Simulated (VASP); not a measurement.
# Fe: convergence, surface energy

Fe, slab, 12 atoms in the cell. PBE; PAW potentials Fe (PBE set). VASP 6.6.1.

Wanted: surface energy within 0.02 J/m²; top spacing change within 0.8 % of the bulk spacing; face levels within 0.05 eV.

Crystal: Fe, Im-3m; Vacuum (Å): 12; k-point spacing in the plane (1/Å): 0.25; Face: (1 0 0).

Face levels: vacuum level at each face, counted from the Fermi level.

The series start from free planes on each face: 2; EDIFFG: -0.02; SCF threshold EDIFF (eV): 1e-6; ionic algorithm: IBRION 2; LREAL: .FALSE.; Cutoff ENCUT (eV): 350; atomic planes: 7. Each series keeps the choices made before it, and each single choice may use up half of a tolerance. Times cover all steps of a run.

## Free planes on each face

| Free planes on each face | Surface energy (J/m²) | Top spacing change (% of the bulk spacing) | Face levels, largest deviation (eV) | Time (s) |
|---|---|---|---|---|
| 1 | 2.540 | -0.90 | 0.007 | 249 |
| 2 | 2.522 | -1.48 | 0.001 | 293 |
| 3 | 2.522 | -1.72 | 0.000 | 429 |
| all (reference) | 2.522 | -1.72 | 0.000 | 467 |

Chosen: 2, the loosest value from which every tighter one stays within half of the tolerance.

## EDIFFG

| EDIFFG | Surface energy (J/m²) | Top spacing change (% of the bulk spacing) | Face levels, largest deviation (eV) | Time (s) |
|---|---|---|---|---|
| -0.1 | 2.525 | -2.58 | 0.002 | 226 |
| -0.05 | 2.523 | -1.84 | 0.000 | 262 |
| -0.02 | 2.522 | -1.48 | 0.001 | 293 |
| -0.01 | 2.522 | -1.48 | 0.001 | 297 |
| -0.005 (reference) | 2.522 | -1.54 | 0.000 | 332 |

Chosen: -0.05.

## SCF threshold EDIFF (eV)

| SCF threshold EDIFF (eV) | Surface energy (J/m²) | Top spacing change (% of the bulk spacing) | Face levels, largest deviation (eV) | Time (s) |
|---|---|---|---|---|
| 0.0001 | 2.523 | -1.92 | 0.003 | 144 |
| 1e-5 | 2.523 | -1.85 | 0.003 | 181 |
| 1e-6 | 2.523 | -1.84 | 0.000 | 262 |
| 1e-7 (reference) | 2.523 | -1.85 | 0.000 | 222 |

Chosen: 0.0001.

## Ionic algorithm

| Ionic algorithm | Surface energy (J/m²) | Top spacing change (% of the bulk spacing) | Face levels, largest deviation (eV) | Time (s) |
|---|---|---|---|---|
| IBRION 2 | 2.523 | -1.92 | 0.000 | 144 |
| IBRION 1 | 2.523 | -1.20 | 0.004 | 156 |
| IBRION 1, MAXMIX 40 | 2.523 | -1.43 | 0.057 | 125 |
| IBRION 2, POTIM 0.2 | 2.522 | -1.40 | 0.005 | 164 |
| IBRION 3 | 2.527 | -1.60 | 0.007 | 163 |

Chosen: IBRION 2; no other choice that stays within half of the tolerance saves 30 % of the time.

## LREAL

| LREAL | Surface energy (J/m²) | Top spacing change (% of the bulk spacing) | Face levels, largest deviation (eV) | Time (s) |
|---|---|---|---|---|
| .FALSE. | 2.523 | -1.92 | 0.000 | 144 |
| Auto | -1.968 | -1.92 | 0.000 | 211 |

Chosen: .FALSE..

## Cutoff ENCUT (eV)

| Cutoff ENCUT (eV) | Surface energy (J/m²) | Top spacing change (% of the bulk spacing) | Face levels, largest deviation (eV) | Time (s) |
|---|---|---|---|---|
| 270 | 2.519 | -1.91 | 0.006 | 126 |
| 310 | 2.523 | -1.85 | 0.002 | 120 |
| 350 | 2.523 | -1.92 | 0.003 | 144 |
| 400 (reference) | 2.521 | -1.90 | 0.000 | 166 |

Chosen: 270.

## Atomic planes

| Atomic planes | Surface energy (J/m²) | Top spacing change (% of the bulk spacing) | Face levels, largest deviation (eV) | Time (s) |
|---|---|---|---|---|
| 5 | 2.486 | -2.42 | 0.010 | 60 |
| 7 | 2.519 | -1.91 | 0.037 | 126 |
| 9 | 2.532 | -2.15 | 0.000 | 161 |
| 12 (reference) | 2.552 | -1.61 | 0.000 | 289 |

Chosen: 12; the next looser run is off by more than half of the tolerance, so convergence isn't shown beyond this value.

## All choices together

| Input | Surface energy (J/m²) | Top spacing change (% of the bulk spacing) | Face levels, largest deviation (eV) | Time (s) |
|---|---|---|---|---|
| program defaults, thin vacuum, coarse mesh (naive) | 2.507 | -2.99 | 0.029 | 30 |
| chosen settings | 2.552 | -1.61 | 0.016 | 289 |
| reference settings throughout | 2.545 | -1.21 | 0.000 | 3625 |

The chosen settings stay within the tolerance of the reference run, but the reference itself isn't shown to be converged in: atomic planes.

Values of the reference run: Face levels: 3.876, 3.876 eV.

## The input

INCAR.step1:
```
SYSTEM = Fe
ALGO = Normal
EDIFF = 1E-4
ENCUT = 270
GGA = PE
ISMEAR = 1
ISPIN = 2
KPAR = 8
LASPH = .TRUE.
LCHARG = .FALSE.
LMAXMIX = 4
LORBIT = 11
LREAL = .FALSE.
LWAVE = .FALSE.
MAGMOM = 3
NELM = 120
PREC = Accurate
SIGMA = 0.1
```

INCAR.step2, as INCAR.step1 but for:
```
- MAGMOM = 3
+ MAGMOM = 3 3 3 3 3 3 3 3 3 3 3 3
```

INCAR.step3, as INCAR.step2 but for:
```
+ DIPOL = 0.5 0.5 0.5
+ EDIFFG = -0.05
+ IBRION = 2
+ IDIPOL = 3
+ ISIF = 2
+ LDIPOL = .TRUE.
+ LVACPOTAV = .TRUE.
+ LVHAR = .TRUE.
+ NSW = 80
```

KPOINTS.step1:
```
Automatic mesh
0
Gamma
  9 9 38
  0 0 0
```

KPOINTS.step2:
```
Automatic mesh
0
Gamma
  9 9 1
  0 0 0
```

POSCAR.step1:
```
Fe
1.0
    2.8266638085      0.0000000000      0.0000000000
    0.0000000000      2.8266638085      0.0000000000
    1.4133319043      1.4133319043      1.4133319043
Fe
1
Direct
    0.0000000000      0.0000000000      0.0000000000
```

POSCAR.step2:
```
Fe
1.0
    2.8266638085      0.0000000000      0.0000000000
    0.0000000000      2.8266638085      0.0000000000
    0.0000000000      0.0000000000     27.5466509459
Fe
12
Direct
    0.2500000000      0.2500000000      0.2178123218
    0.7500000000      0.7500000000      0.2691191724
    0.2500000000      0.2500000000      0.3204260229
    0.7500000000      0.7500000000      0.3717328735
    0.2500000000      0.2500000000      0.4230397242
    0.7500000000      0.7500000000      0.4743465747
    0.2500000000      0.2500000000      0.5256534253
    0.7500000000      0.7500000000      0.5769602758
    0.2500000000      0.2500000000      0.6282671265
    0.7500000000      0.7500000000      0.6795739771
    0.2500000000      0.2500000000      0.7308808276
    0.7500000000      0.7500000000      0.7821876782
```

POSCAR.step3:
```
Fe
1.0
    2.8266638085      0.0000000000      0.0000000000
    0.0000000000      2.8266638085      0.0000000000
    0.0000000000      0.0000000000     27.5466509459
Fe
12
Selective dynamics
Direct
    0.2500000000      0.2500000000      0.2178123218  T T T
    0.7500000000      0.7500000000      0.2691191724  T T T
    0.2500000000      0.2500000000      0.3204260229  F F F
    0.7500000000      0.7500000000      0.3717328735  F F F
    0.2500000000      0.2500000000      0.4230397242  F F F
    0.7500000000      0.7500000000      0.4743465747  F F F
    0.2500000000      0.2500000000      0.5256534253  F F F
    0.7500000000      0.7500000000      0.5769602758  F F F
    0.2500000000      0.2500000000      0.6282671265  F F F
    0.7500000000      0.7500000000      0.6795739771  F F F
    0.2500000000      0.2500000000      0.7308808276  T T T
    0.7500000000      0.7500000000      0.7821876782  T T T
```

Commands (each step's output is kept before the next begins):
```
cat potpaw_PBE.64/Fe/POTCAR > POTCAR
cp INCAR.step1 INCAR
cp KPOINTS.step1 KPOINTS
cp POSCAR.step1 POSCAR
mpirun -np 8 vasp_std > vasp.out
rm WAVECAR CHG
cp INCAR.step2 INCAR
cp KPOINTS.step2 KPOINTS
cp POSCAR.step2 POSCAR
mpirun -np 8 vasp_std > vasp.out
rm WAVECAR CHG
cp INCAR.step3 INCAR
cp POSCAR.step3 POSCAR
mpirun -np 8 vasp_std > vasp.out
```

Limits: With LREAL = Auto it is the small bulk cell that breaks, not the slab.

The chosen input took VASP 6.6.1 289 s on 8 cores (AMD EPYC 7R43 (Zen 3)), a shared host.
